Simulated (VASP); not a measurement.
Calculation: PBE GGA, VASP's PBE PAW potentials (set 64) (plane waves; VASP).

Gaps are without spin-orbit coupling. The cells were relaxed without a dispersion correction, which leaves the layers of PtS2 much too far apart (c = 6.14 Å) and its gap wider than at the true spacing.

Order these relaxed crystals by band gap, smallest first: PtS2, P-3m1 (164); BaZrO3, Pm-3m (221); BeSe, F-43m (216); PbSe, Fm-3m (225).

PbSe, Fm-3m (225) (0.43 eV), PtS2, P-3m1 (164) (1.39 eV), BeSe, F-43m (216) (2.67 eV), BaZrO3, Pm-3m (221) (3.12 eV)
